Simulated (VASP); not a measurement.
## BaLaTe2 (a cell with a defect): single point with PBE

Crystal: BaLaTe2 (a cell with a defect).

```
CELL_PARAMETERS angstrom
-3.45654 -0.00233 3.51539
3.39798 0.04346 3.45684
0.04579 6.92189 0.04113
ATOMIC_POSITIONS crystal
La 0.00009 0.99579 0.99466
Ba 0.44376 0.48699 0.49927
Te 0.01519 0.02097 0.49518
Te 0.51162 0.51168 0.98580
```

The cell was built by a generator and needn't be a form met in nature.

* Program: VASP 6.6.1
* Task: single point
* Functional: PBE
* Potentials or basis: VASP PAW PBE potentials, release 64 (La, Ba_sv, Te)
* Cutoff: 520 eV
* k mesh: 3 × 3 × 2
* Occupations: fermi-dirac, width 0.05 eV
* Spin: no spin polarisation

| Property | Result |
| --- | --- |
| Pressure | -1.5 GPa |
| Largest force | 1.432 eV/Å |
| Band gap on the k mesh | none (metal or under the smearing width) |

Forces in eV/Å, atoms in the order of the input:
```
La   0.069 -0.046  0.222
Ba  -0.456 -0.289  1.326
Te   0.388 -0.014 -1.339
Te  -0.001  0.350 -0.208
```

Stress tensor (GPa, compression positive):
```
-1.71 -0.20  0.46
-0.20 -2.43 -0.04
 0.46 -0.04 -0.41
```

Levels at points of the mesh, in eV from the Fermi level:
| k point | band 14 | band 15 | band 16 | band 17 | band 18 | band 19 |
| --- | --- | --- | --- | --- | --- | --- |
| (0.00, 0.00, 0.00) | -2.29 | -2.27 | -2.17 | -0.94 | 0.28 | 0.36 |
| (0.00, 0.00, 0.50) | -2.70 | -2.53 | -2.34 | -0.85 | 0.26 | 0.47 |

Run time: 34 s on 1 thread of AMD EPYC 9R45 (Zen 5), on a shared host, peak memory 0.25 GiB.

Caveat: the k mesh is coarse (spacing up to 0.45 Å⁻¹), so the values aren't converged. Spin-orbit coupling is left out, which matters for the levels of Ba, La, Te.
